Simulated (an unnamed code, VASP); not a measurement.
# PbS in two plane-wave programs

Aim: how closely do two programs agree when they are given the same cell, functional and k mesh? The cell is taken from a series of runs on this material, whose earlier steps may have relaxed, scaled, displaced or heated it; both programs get it as it stands.

Main program and level: unnamed code; plane waves, with VASP 6.6.1 beside it; PBEsol.

### 1. The starting structure

The cell holds 4 atoms: 2 Pb and 2 S. Cell: a = 4.168 Å, b = 4.168 Å, c = 29.740 Å, α = 90.0°, β = 90.0°, γ = 90.0°. Vacuum lies along c.

### 2. The unnamed code: zone-centre phonons, PBEsol

The unnamed code runs on its default PAW (the set named soft_2) files.

Second derivatives magnify differences that forces hide, and they need a tight electronic threshold.

input.yaml reads:

```yaml
crystal:
  lattice:
    - [2.9472499588, 2.9472499588, 0.0]
    - [-2.9472499588, 2.9472499588, 0.0]
    - [0.0, 0.0, 29.74000956]
  atoms:
    - { symbol: Pb, position: [0.0, 0.0, 0.2213236739] }
    - { symbol: Pb, position: [0.5, 0.5, 0.315663376] }
    - { symbol: S, position: [0.5, 0.5, 0.2261371633] }
    - { symbol: S, position: [0.0, 0.0, 0.3108498867] }
  periodic: [true, true, false]
kpoints:
  mp_grid: { grid: [8, 8, 1] }
hamiltonian:
  xc: pbesol
scf:
  occupations: { method: fixed }
output:
  eigenvalues: true
phonons:
  method: dfpt
  qmesh: [4, 4, 1]
  temperatures: { t_max: 1000, t_step: 50 }
  qpath:
    path: [[0.0, 0.0, 0.0], [0.0, 0.5, 0.0], [0.5, 0.5, 0.0], [0.0, 0.0, 0.0]]
    npoints: 10
  isolated: true
  non_analytic_term:
    high_frequency_dielectric_tensor: [[3.9377, 0.0, 0.0], [0.0, 3.9377, 0.0], [0.0, 0.0, 1.1786]]
    born_effective_charges:
      - { species: Pb, tensor: [[4.5909, 0.0, 0.0], [0.0, 4.5909, 0.0], [0.0, 0.0, 0.2974]] }
      - { species: Pb, tensor: [[4.5909, 0.0, 0.0], [0.0, 4.5909, 0.0], [0.0, 0.0, 0.2974]] }
      - { species: S, tensor: [[-4.5909, 0.0, 0.0], [0.0, -4.5909, 0.0], [0.0, 0.0, -0.2974]] }
      - { species: S, tensor: [[-4.5909, 0.0, 0.0], [0.0, -4.5909, 0.0], [0.0, 0.0, -0.2974]] }
    source: "zone-centre run at this cell"
```

On the command line:

```console
$ dft run input.yaml --threads 8 --pin off --max-ram 14336MiB --backend cpu --events-out ev --progress --plain --runs-dir out
```

Numbers of over 12 decimals in the logs are rounded to 6 here.

Log:

```text
Warning: phonons: the dynamical matrix that this run interpolates holds no multipole term above the dipole-dipole one, and a site of this crystal is no centre of inversion, so its interpolated transverse optical and acoustic branches and sound speeds can stay off near Gamma, and the density of states and the thermodynamics with them. What a run solves at a wave vector of phonons.qpoints, Gamma apart, where the deck admits one, is free of this, and under fd what a larger phonons.supercell samples
Warning: crystal.symmetry: narrowed to the stabiliser of the run's FFT grids — unitary ops 16 → 8. A phonons.method: dfpt run fills in the rows of the dynamical matrix that it does not solve by its symmetry operations, which is exact only for operations that map its FFT grids onto themselves: filled in by any other, the frequencies could depend on the order in which like atoms are typed, or, by more than the grids' own error, on where the crystal sits among the grids' points. Excluded: 8 operations. The run can therefore solve more perturbations, solve them on more k-points, or both, and cost more. [rest of the remark cut]
Engine: dft, aarch64-unknown-linux-gnu
Pseudopotentials: kind: paw
Pseudopotential: Pb, paw, valence charge 14, recommended cutoff 420 eV (normal), Pb.paw
Pseudopotential: S, paw, valence charge 6, recommended cutoff 420 eV (normal), S.paw
Functional definition: PBEsol
  exchange = pbesol_x
  correlation = pbesol_c
Crystal: 4 atoms, lattice volume = 516.660 Å³
Basis set: ecut = 420 eV, 10027 PW (Γ), exchange–correlation on 60×60×400 points (8 copies of the dense FFT grid, shifted against one another)
Bands: 24, of which v1, the nominal top of the filled ones, is band 20 counted from 1 (19 counted from 0)
Symmetry: 16 space group operations
k-points: 15 of 64 (irreducible under 8 space group operations)
Non-local potential: Pb, projectors of the file, l = 0: 2, l = 1: 2, l = 2: 2, l = 3: 2
Non-local potential: S, projectors of the file, l = 0: 2, l = 1: 2, l = 2: 2
PAW form: soft (Blöchl's): semilocal exchange-correlation on the pseudo side does not see the compensation charge
PAW frozen core: Pb, regenerated for the run's functional, and the local potential with it (the file was generated under x = pbe(κ = 0.804, μ = 0.219515), c = pbe(β = 0.066725))
PAW frozen core: S, regenerated for the run's functional, and the local potential with it (the file was generated under x = pbe(κ = 0.804, μ = 0.219515), c = pbe(β = 0.066725))
PAW one-centre angular grid: Pb, 590 points (default); XC on 64 Gauss nodes
PAW one-centre angular grid: S, 110 points (default); XC on 64 Gauss nodes
Initial density: superposition of atomic densities (neutral atoms: chi_scale 0, normalization atom), corrected by the library's trained network
Initial wavefunctions: pseudopotential atomic-orbital guess
Functional: x = pbesol(κ = 0.804, μ = 0.123457), c = pbesol(β = 0.046)
SCF iter   1: F=—  HF=-25281.477435 eV  |F-HF|=—  |Δ(HF+E_count)|=         —  Δρ=1.74e-3  dr2=4.30e-2  ethr=1.77e-3  ⟨swp⟩=7.4  Hψ=1997  notcnv=0  defer=24
preconditioner: auto → Resta (q_TF=auto, 1.781 Å⁻¹)  ε∞=1.6  [insulator: Δε(μ)=1.687 eV  Ē_g=13.878 eV  n_scr=52 (ndim 8)  ℏωp=10.3 eV  f_vac=0.760  ε∞_Penn≈1.6  vacuum switching on, ρ_ref=1.4e-2 e/Å³]
SCF iter   2: F=—  HF=-25281.468071 eV  |F-HF|=—  |Δ(HF+E_count)|=   9.36e-3  Δρ=6.90e-4  dr2=4.32e-3  ethr=1.07e-4  ⟨swp⟩=4.5  Hψ=878  notcnv=0  defer=30
SCF iter   3: F=—  HF=-25281.467484 eV  |F-HF|=—  |Δ(HF+E_count)|=   5.86e-4  Δρ=2.44e-4  dr2=8.13e-4  ethr=1.08e-5  ⟨swp⟩=3.7  Hψ=827  notcnv=0  defer=30
SCF iter   4: F=—  HF=-25281.467412 eV  |F-HF|=—  |Δ(HF+E_count)|=   7.21e-5  Δρ=5.89e-5  dr2=2.12e-5  ethr=2.03e-6  ⟨swp⟩=2.9  Hψ=627  notcnv=0  defer=30
SCF iter   5: F=—  HF=-25281.467434 eV  |F-HF|=—  |Δ(HF+E_count)|=   2.23e-5  Δρ=1.75e-5  dr2=1.36e-6  ethr=5.29e-8  ⟨swp⟩=3.3  Hψ=833  notcnv=0  defer=30
SCF iter   6: F=—  HF=-25281.467463 eV  |F-HF|=—  |Δ(HF+E_count)|=   2.89e-5  Δρ=6.17e-6  dr2=5.56e-7  ethr=3.40e-9  ⟨swp⟩=3.1  Hψ=782  notcnv=0  defer=30
SCF iter   7: F=—  HF=-25281.467463 eV  |F-HF|=—  |Δ(HF+E_count)|=   1.27e-7  Δρ=1.38e-6  dr2=1.43e-8  ethr=1.39e-9  ⟨swp⟩=3.3  Hψ=750  notcnv=0  defer=30
SCF iter   8: F=—  HF=-25281.467463 eV  |F-HF|=—  |Δ(HF+E_count)|=   1.83e-8  Δρ=3.93e-7  dr2=7.70e-10  ethr=3.57e-11  ⟨swp⟩=3.7  Hψ=889  notcnv=0  defer=30
SCF iter   9: F=—  HF=-25281.467463 eV  |F-HF|=—  |Δ(HF+E_count)|=   2.34e-9  Δρ=1.20e-7  dr2=7.13e-11  ethr=1.92e-12  ⟨swp⟩=3.1  Hψ=815  notcnv=0  defer=30
SCF iter  10: F=-25281.467463 eV  HF=-25281.467463 eV  |F-HF|=7.28e-12  |Δ(HF+E_count)|=  7.28e-12  Δρ=2.38e-8  dr2=3.26e-12  ethr=1.00e-12  ⟨swp⟩=20.3  Hψ=3380  notcnv=0
the search or the solves at the SCF's close seem to have found levels that the self-consistency loop had missed (the run counts 1). By its estimate they hold under 1e-12 electrons; where the run keeps them, the occupations were computed again with them
SCF 1 converged in 10 iterations: F = -25281.467463 eV  dr2 = 3.26e-12
  greatest PAW one-centre occupation: 0.981 electrons in one spin orbital (limit 2), on the Pb atom at site 1 (counted from 0), in its partial waves of l = 2
NSCF: frozen V_eff on 15 k-points
NSCF: frozen V_eff on 21 k-points
DFPT response loops at q = (0, 0, 0) (fractional): preconditioner auto → none (the input reference at scf.mixing.eps_inf says where Resta's filter doesn't serve); β = 0.50; Broyden in place of MSR1
NSCF: frozen V_eff on 128 k-points
DFPT response loops at q = (0, 0.25, 0) (fractional): mixed as the last ones told, above
NSCF: frozen V_eff on 68 k-points
DFPT response loops at q = (0, -0.5, 0) (fractional): mixed as the last ones told, above
NSCF: frozen V_eff on 72 k-points
DFPT response loops at q = (0.25, 0.25, 0) (fractional): mixed as the last ones told, above
NSCF: frozen V_eff on 128 k-points
DFPT response loops at q = (0.25, -0.5, 0) (fractional): mixed as the last ones told, above
NSCF: frozen V_eff on 42 k-points
DFPT response loops at q = (-0.5, -0.5, 0) (fractional): mixed as the last ones told, above
SCF converged after 10 iterations
Free energy (F): -25281.467463 eV
Harris-Foulkes:  -25281.467463 eV  (|F-HF|=7.28e-12)
Internal energy: -25281.467463 eV  (E = F + TS)
E sigma→0 (E₀):  -25281.467463 eV
Fermi energy:    -4.474601 eV
--- Per-component energies (eV) ---
  E_band       = -601.149727
  E_kinetic    = 788.129351
  E_local      = -50505.551499  (includes V_loc(G=0)·N_el)
  E_nonlocal   = 761.753863
  E_hartree    = 24734.828389
  E_xc         = -630.332856
  E_vxc        = -439.898500  (∫ρ·V_xc dr)
  E_paw        = -21676.569011  (= ΣΔE_a)
  E_vpaw       = -675.239834  (= ΣTr[D̂ρ^β])
  E_aug_tail   = 0.000096  (compensation charges beyond the density's cutoff)
  E_ewald      = 21246.026073
  E_core_change = 0.248132  (= ΣΔE_core)
  E_smearing   = -0.000000  (= −TS)
  E_closure    = -0.000000  (closes the sum)
  Σ components = -25281.467463   (vs F -25281.467463, Δ=0.00e0)
--- Band table (eV; the first three rows and the last of 15) ---
  k-point 0: bands = [... 16 lower, -7.2121, -6.0832, -6.0832, -4.8321, -2.5697, -0.5093 (-0.5118°), 0.1533, 0.1685]
  k-point 1: bands = [... 16 lower, -7.0074, -5.9817, -5.7789, -4.8818, -2.5094, -0.4817 (-0.4826°), -0.1419, 0.1747]
  k-point 2: bands = [... 16 lower, -6.5331, -5.7287, -5.1083, -5.0630, -2.2782, -1.6680, -0.7432, -0.5063]
  k-point 14: bands = [... 16 lower, -7.5365, -7.5365, -6.0559, -6.0559, -0.3916, -0.3916, 0.7265, 0.7265]
  ° read free of the cell's end (the report's vacuum.weakly_bound_levels)
--- Phonons (Γ-DFPT): 8 representative perturbations + reference (Σ response iterations 38) ---
  ASR residual: 1.191e-4 → 0.000e0 eV/Å²; symmetrization residual: 1.392e-5 eV/Å²
  The last average, over the group as it would stand without the narrowing to the FFT grids, took up to 2.307e-6 eV/Å² of the zone centre's force constants
  ASR residual per site (eV/Å²): 1.32e-5 1.35e-5 1.19e-4 1.03e-4
  Γ frequencies (cm⁻¹): 0.00 0.00 0.00 37.03 37.03 60.87 64.50 64.50 152.84 152.84 212.10 267.56
--- Phonons (arbitrary-q DFPT): 6 irreducible q on the 4×4×1 mesh ---
  q = [0.0000, 0.0000, 0.0000] (star 1, of the zone-centre solve; hermiticity 4.00e-6, symmetrization 1.11e-12, taken by the last average 3.31e-7): -0.00 0.00 0.00 37.03 37.03 60.87 64.50 64.50 152.84 152.84 212.10 267.56
  q = [0.0000, 0.2500, 0.0000] (star 4, 8 solved perturbations in 416 linear systems a pass and spin channel, the states on 64 of 64 k-point pairs; hermiticity 7.04e-6, symmetrization 3.75e-10, taken by the last average 8.02e-7): 22.07 34.73 44.95 48.94 70.47 72.75 159.87 165.85 175.02 210.97 232.04 258.24
  q = [0.0000, -0.5000, 0.0000] (star 2, 8 solved perturbations in 236 linear systems a pass and spin channel, the states on 34 of 64 k-point pairs; hermiticity 8.87e-6, symmetrization 2.50e-10, taken by the last average 9.38e-7): 42.33 42.33 49.48 49.48 94.11 94.11 196.95 196.95 202.11 202.11 246.58 246.58
  q = [0.2500, 0.2500, 0.0000] (star 4, 12 solved perturbations on 36 of 64 k-point pairs; hermiticity 7.94e-6, symmetrization 4.88e-10, taken by the last average 7.77e-7): 28.82 34.24 49.52 50.07 72.14 80.52 94.49 157.96 195.92 201.64 232.86 246.73
  q = [0.2500, -0.5000, 0.0000] (star 4, 8 solved perturbations in 416 linear systems a pass and spin channel, the states on 64 of 64 k-point pairs; hermiticity 9.83e-6, symmetrization 2.92e-10, taken by the last average 8.21e-7): 39.38 39.38 48.52 48.52 76.17 76.17 166.47 166.47 182.42 182.42 235.99 235.99
  q = [-0.5000, -0.5000, 0.0000] (star 1, 8 solved perturbations in 144 linear systems a pass and spin channel, the states on 21 of 64 k-point pairs; hermiticity 1.37e-5, symmetrization 1.58e-10, taken by the last average 2.42e-6): 39.96 39.96 43.24 43.24 54.53 54.53 94.99 94.99 163.34 163.34 225.90 225.90
  sum rule: each row above includes the acoustic sum rule's correction from the zone centre's row sums; it moved no ω² by more than (1.00 cm⁻¹)²
  mesh force constants: q→R imaginary residual 1.56e-18; ASR residual 1.191e-4 → 0.000e0 eV/Å²; symmetrization residual 7.105e-15 eV/Å²
  interpolated dispersion: 31 rows × 12 modes
  density of states and harmonic sums: on the 16×16×1 q-mesh, interpolated from the force constants of a 4×4×1 supercell (with the dipole–dipole term of supplied tensors)
  largest difference from the sums on the solved wave vectors: F 5.79e-2 eV, S 7.30e-5 and C_V 1.51e-5 eV/K
  zero-point energy: 0.091227 eV/cell   skipped modes (ω ≤ 0): 3   left out of the sums: 9.77e-4 of the cell's modes: C_V's classical limit lies that fraction below 3 k_B per atom; for a crystal, a wire or a layer, F and S can be off by more, and a phonons.interpolated_qmesh denser along its periods is the remedy for the sampling
```

Wall time 13 min (8 threads of Arm Neoverse N1, shared host); peak memory 2.9 GiB.

In the SCF lines HF is the Harris–Foulkes energy and dr2 the Hartree energy of the density residual, in eV; the loop may stop once dr2 is under the threshold and the program's other checks hold. Hψ counts applications of the Hamiltonian.

(Continued in part 2 of 3.)

[Lines on the potential files, build, host, timing and source positions are cut from VASP's logs without a mark.]

[Logs are printed without paths, hosts, clocks, repeated set-up lines and the standing remarks that a program may print on its own settings, such as how far it seeks lower states.]

[Hosts, paths, dates, database ids (printed as entryN), source tags and the programs' standing remarks are cut or masked in the printed files.]

[VASP runs that did not converge can be left out without a line of their own.]
